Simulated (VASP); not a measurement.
# RbPO3 (Pm-3m) in VASP: relaxation of cell and atoms with PBEsol+D3(BJ)

Aim: the relaxation of cell and atoms of RbPO3 with PBEsol+D3(BJ).

Program: VASP 6.6.1. These are calculated values, not measurements. Logs are shortened: lines on timing, memory, paths and dates and some standing lists are left out, and cuts for length are marked.

## 1. The cell of the first run

The structure is cubic, space group Pm-3m (No. 221). The conventional cell has a = 4.020 Å, b = 4.020 Å, c = 4.020 Å, α = 90.00°, β = 90.00°, γ = 90.00°. Rb (site symmetry m-3m) has 12 O at 2.84 Å and 8 P at 3.48 Å within 3.7 Å. Within 2.7 Å of P (site symmetry m-3m) lie 6 O at 2.01 Å. O (site symmetry 4/mmm) has 2 P at 2.01 Å within 2.7 Å.

## 2. Relaxation of cell and atoms, PBEsol+D3(BJ)

The input, INCAR:

```
  PREC = Accurate
  ENCUT = 600
  EDIFF = 1E-7
  ISMEAR = -1
  SIGMA = 0.01
  LREAL = False
  LASPH = True
  NELM = 120
  ALGO = Normal
  ISIF = 3
  LWAVE = False
  LCHARG = False
  GGA = PS
  IVDW = 12
  IBRION = 2
  NSW = 60
  EDIFFG = -0.01
  GGA_COMPAT = False
  NELMIN = 4
```

The input, KPOINTS:

```
regular mesh
0
Gamma
  4 4 4
```

The input, POSCAR:

```
RbPO3
1.0
    4.0200000000      0.0000000000      0.0000000000
    0.0000000000      4.0200000000      0.0000000000
    0.0000000000      0.0000000000      4.0200000000
Rb P O
1 1 3
Direct
    0.0000000000      0.0000000000      0.0000000000
    0.5000000000      0.5000000000      0.5000000000
    0.5000000000      0.5000000000      0.0000000000
    0.0000000000      0.5000000000      0.5000000000
    0.5000000000      0.0000000000      0.5000000000
```

Potentials or basis: VASP PAW PBE potentials, release 64 (Rb_sv, P, O).

Command:

```
$ cat potpaw_PBE.64/Rb_sv/POTCAR potpaw_PBE.64/P/POTCAR potpaw_PBE.64/O/POTCAR > POTCAR
$ mpirun -np 1 vasp_std > vasp.out
```

OUTCAR:

```text
PREC = Accurate
   ENCUT = 600
   EDIFF = 1E-7
   ISMEAR = -1
   LREAL = False
   LASPH = True
   NELM = 120
   ISIF = 3
   GGA = PS
   IVDW = 12
   IBRION = 2
   NSW = 60
   EDIFFG = -0.01
   NELMIN = 4
 IVDW          = 12

 ion  position               nearest neighbor table
   1  0.000  0.000  0.000-   3 2.84   4 2.84   5 2.84   4 2.84   5 2.84   3 2.84   4 2.84   4 2.84
                             3 2.84   5 2.84   5 2.84   3 2.84   2 3.48   2 3.48   2 3.48   2 3.48
   2  0.500  0.500  0.500-   3 2.01   4 2.01   5 2.01   3 2.01   5 2.01   4 2.01   1 3.48   1 3.48
                             1 3.48   1 3.48   1 3.48   1 3.48   1 3.48   1 3.48
   3  0.500  0.500  0.000-   2 2.01   2 2.01   1 2.84   1 2.84   1 2.84   1 2.84
   4  0.000  0.500  0.500-   2 2.01   2 2.01   1 2.84   1 2.84   1 2.84   1 2.84
   5  0.500  0.000  0.500-   2 2.01   2 2.01   1 2.84   1 2.84   1 2.84   1 2.84

  LATTYP: Found a simple cubic cell.
 ALAT       =     4.0200000000

  Lattice vectors:

 A1 = (   4.0200000000,   0.0000000000,   0.0000000000)
 A2 = (   0.0000000000,   4.0200000000,   0.0000000000)
 A3 = (   0.0000000000,   0.0000000000,   4.0200000000)

Analysis of symmetry for initial positions (statically):
=====================================================================
 Subroutine PRICEL returns:
 Original cell was already a primitive cell.

 Routine SETGRP: Setting up the symmetry group for a
 simple cubic supercell.

 Subroutine GETGRP returns: Found 48 space group operations
 (whereof 48 operations were pure point group operations)
 out of a pool of 48 trial point group operations.

The static configuration has the point symmetry O_h .

Analysis of symmetry for dynamics (positions and initial velocities):
=====================================================================
 Subroutine PRICEL returns:
 Original cell was already a primitive cell.

 Routine SETGRP: Setting up the symmetry group for a
 simple cubic supercell.

 Subroutine GETGRP returns: Found 48 space group operations
 (whereof 48 operations were pure point group operations)
 out of a pool of 48 trial point group operations.

The dynamic configuration has the point symmetry O_h .

 Subroutine INISYM returns: Found 48 space group operations
 (whereof 48 operations are pure point group operations),
 and found     1 'primitive' translations

----------------------------------------------------------------------------------------

                                     Primitive cell

  volume of cell :      64.9648

  direct lattice vectors                    reciprocal lattice vectors
     4.020000000  0.000000000  0.000000000     0.248756219  0.000000000  0.000000000
     0.000000000  4.020000000  0.000000000     0.000000000  0.248756219  0.000000000
     0.000000000  0.000000000  4.020000000     0.000000000  0.000000000  0.248756219

  length of vectors
     4.020000000  4.020000000  4.020000000     0.248756219  0.248756219  0.248756219

  position of ions in fractional coordinates (direct lattice)
     0.000000000  0.000000000  0.000000000
     0.500000000  0.500000000  0.500000000
     0.500000000  0.500000000  0.000000000
     0.000000000  0.500000000  0.500000000
     0.500000000  0.000000000  0.500000000

  ion indices of the primitive-cell ions
   primitive index   ion index
                 1           1
                 2           2
                 3           3
                 4           4
                 5           5

----------------------------------------------------------------------------------------

 KPOINTS: regular mesh

Automatic generation of k-mesh.
 Grid dimensions read from file:
 generate k-points for:    4    4    4

 Generating k-lattice:

  Cartesian coordinates                     Fractional coordinates (reciprocal lattice)
     0.062189055  0.000000000  0.000000000     0.250000000  0.000000000  0.000000000
     0.000000000  0.062189055  0.000000000     0.000000000  0.250000000  0.000000000
     0.000000000  0.000000000  0.062189055     0.000000000  0.000000000  0.250000000

  Length of vectors
     0.062189055  0.062189055  0.062189055

  Shift w.r.t. Gamma in fractional coordinates (k-lattice)
     0.000000000  0.000000000  0.000000000

 Subroutine IBZKPT returns following result:
 ===========================================

 Found     10 irreducible k-points:

 Following reciprocal coordinates:
            Coordinates               Weight
  0.000000  0.000000  0.000000      1.000000
  0.250000  0.000000  0.000000      6.000000
  0.500000  0.000000  0.000000      3.000000
  0.250000  0.250000  0.000000     12.000000
  0.500000  0.250000  0.000000     12.000000
  0.500000  0.500000  0.000000      3.000000
  0.250000  0.250000  0.250000      8.000000
  0.500000  0.250000  0.250000     12.000000
  0.500000  0.500000  0.250000      6.000000
  0.500000  0.500000  0.500000      1.000000
   k-points           NKPTS =     10   k-points in BZ     NKDIM =     10   number of bands    NBANDS=     20
   number of dos      NEDOS =    301   number of ions     NIONS =      5
   total plane-waves  NPLWV =  32768
   dimension x,y,z NGX =    32 NGY =   32 NGZ =   32
   dimension x,y,z NGXF=    64 NGYF=   64 NGZF=   64
   ions per type =               1   1   3
   NGX,Y,Z   is equivalent  to a cutoff of  13.23, 13.23, 13.23 a.u.
   NGXF,Y,Z  is equivalent  to a cutoff of  26.47, 26.47, 26.47 a.u.
 SYSTEM =  unknown system
   PREC   = accura    normal or accurate (medium, high low for compatibility)
   ISTART =      0    job   : 0-new  1-cont  2-samecut
   ICHARG =      2    charge: 1-file 2-atom 10-const
   ISPIN  =      1    spin polarized calculation?
   LNONCOLLINEAR =      F non collinear calculations
   LSORBIT =      F    spin-orbit coupling
   LASPH  =      T    aspherical Exc in radial PAW
   ENCUT  =  600.0 eV  44.10 Ry    6.64 a.u.   8.03  8.03  8.03*2*pi/ulx,y,z
   NELM   =    120;   NELMIN=  4; NELMDL= -5     # of ELM steps
   EDIFF  = 0.1E-06   stopping-criterion for ELM
   LREAL  =      F    real-space projection
   EDIFFG = -.1E-01   stopping-criterion for IOM
   NSW    =     60    number of steps for IOM
   IBRION =      2    ionic relax: 0-MD 1-quasi-New 2-CG
   NFREE  =      1    steps in history (QN), initial steepest desc. (CG)
   ISIF   =      3    stress and relaxation
   ISYM   =      2    0-nonsym 1-usesym 2-fastsym
   POTIM  = 0.5000    time-step for ionic-motion
   TEBEG  =    0.0;   TEEND  =   0.0 temperature during run
   PSTRESS=    0.0 pullay stress
   NELECT =      32.0000    total number of electrons
   NUPDOWN=      -1.0000    fix difference up-down
   EMIN   =  10.00;   EMAX   =-10.00  energy-range for DOS
   EFERMI =   0.00;   METHOD = LEGACY
   ISMEAR =    -1;   SIGMA  =   0.01  broadening in eV -4-tet -1-fermi 0-gaus
   EFERMI_NEDOS =   21; number of points for ismear=-14 and -15
   IALGO  =     38    algorithm
   IMIX   =      4    mixing-type and parameters
     AMIX     =   0.40;   BMIX     =  1.00
     AMIX_MAG =   1.60;   BMIX_MAG =  1.00
  volume/ion in A,a.u.               =      12.99        87.68
  Fermi-wavevector in a.u.,A,eV,Ry     =   1.292901  2.443230 22.743421  1.671594
  Thomas-Fermi vector in A             =   2.424581
   LORBIT       =      0    0 simple, 1 ext, 2 COOP (PROOUT), +10 PAW based schemes
   GGA     = PS    functional components
   LHFCALC =     F    Hartree Fock is set to
   AEXX    =    0.0000 exact exchange contribution
   IVDW    =    12    specifies the selected vdW correction
   LEPSILON=     F    determine dielectric tensor
   LRPA    =     F    only Hartree local field effects (RPA)
 conjugate gradient relaxation of ions
 non-spin polarized calculation
  energy-cutoff  :      600.00
  volume of cell :       64.96
 maximum number of plane-waves:      2178
   NGX = 17   NGY = 17   NGZ = 17

--------------------------------------- Ionic step        1  -------------------------------------------

 number of electron      32.0000007 magnetization

 Free energy of the ion-electron system (eV)
  ---------------------------------------------------
  ext. energy  EPLUGINS =         0.00000000
  ---------------------------------------------------
  free energy    TOTEN  =       -27.09379397 eV

  energy without entropy =      -27.09072762  energy(sigma->0) =      -27.09226080

------------------------ aborting loop because EDIFF is reached ----------------------------------------

 Edisp (eV)   -0.89201

 E8    (eV) :    -0.5748

  FORCE on cell =-STRESS in cart. coord.  units (eV):
  Direction    XX          YY          ZZ          XY          YZ          ZX
  --------------------------------------------------------------------------------------
  -------------------------------------------------------------------------------------
  Total      -9.47258    -9.47258    -9.47258    -0.00000     0.00000     0.00000
  in kB    -233.61505  -233.61505  -233.61505    -0.00000     0.00000     0.00000
  external pressure =     -233.62 kB  Pullay stress =        0.00 kB
[... 110 lines left out ...]
  energy  without entropy=      -29.5858785045  energy(sigma->0) =      -29.58622309

--------------------------------------- Ionic step        4  -------------------------------------------

 number of electron      31.9999987 magnetization

 Free energy of the ion-electron system (eV)
  ---------------------------------------------------
  ext. energy  EPLUGINS =         0.00000000
  ---------------------------------------------------
  free energy    TOTEN  =       -28.36934431 eV

  energy without entropy =      -28.36865387  energy(sigma->0) =      -28.36899909

 E-fermi :   4.9755     XC(G=0): -12.3424

 val. band max:        4.9676208714   @ k =   0.5000   0.5000   0.5000
 cond. band min:       5.2605674276   @ k =   0.2500   0.0000   0.0000
 fundamental gap:      0.2929465562
 Fermi energy:         4.9754854289

 k-point     1 :       0.0000    0.0000    0.0000
  band No.  band energies     occupation
      1     -18.7366      2.00000
      2     -15.0835      2.00000
      3     -12.0419      2.00000
      4     -12.0419      2.00000
      5      -4.5517      2.00000
      6      -4.5517      2.00000
[... 12 lines left out ...]
     19      13.2062      0.00000
[... 242 lines left out ...]
  FREE ENERGIE OF THE ION-ELECTRON SYSTEM (eV)
  ---------------------------------------------------
  free  energy   TOTEN  =       -29.5866044660 eV

  energy  without entropy=      -29.5859140284  energy(sigma->0) =      -29.58625925

 reached required accuracy - stopping structural energy minimisation
```

Run time: 86 s. Hardware: 1 thread of Intel Xeon 8481C, shared host; peak memory 0.2 GiB.

Results:

* Free energy: -29.5866 eV
* Relaxed volume: 9.66 Å³/atom
* Relaxed cell: a = 3.641 Å, b = 3.641 Å, c = 3.641 Å, α = 90.00°, β = 90.00°, γ = 90.00°
* Space group after relaxing (to 0.1 Å): Pm-3m (No. 221)
* Energy gained by relaxing: 320.2 meV/atom
* Ionic steps: 4
* Pressure after relaxing: -0.2 GPa
* Band gap on the k mesh: zero (bands 16 and 17 overlap by 0.26 eV)
* Dispersion energy per atom: -0.243 eV

The path:
```csv
step,energy change (eV),largest force (eV/Å),pressure (GPa),volume (Å³)
1,0.0000,0.0000,-23.36,64.96
2,-1.5981,0.0000,-1.75,48.73
3,-1.6008,0.0000,0.26,48.18
4,-1.6008,0.0000,-0.15,48.29
```

Final structure:
```
CELL_PARAMETERS angstrom
3.64146 0.00000 0.00000
0.00000 3.64146 0.00000
0.00000 0.00000 3.64146
ATOMIC_POSITIONS crystal
Rb 0.00000 0.00000 0.00000
P 0.50000 0.50000 0.50000
O 0.50000 0.50000 0.00000
O 0.00000 0.50000 0.50000
O 0.50000 0.00000 0.50000
```

Caveat: the k points lie up to 0.43 Å⁻¹ apart in the final cell; the volume moved by over 15 % at a fixed basis, so the end points are rough; semilocal functionals underestimate gaps, and a narrow one can read as zero; the PAW data sets were made with another functional, which shifts forces and pressure a little.

The gap in the log of VASP goes by the Fermi energy; the results here count the filled bands.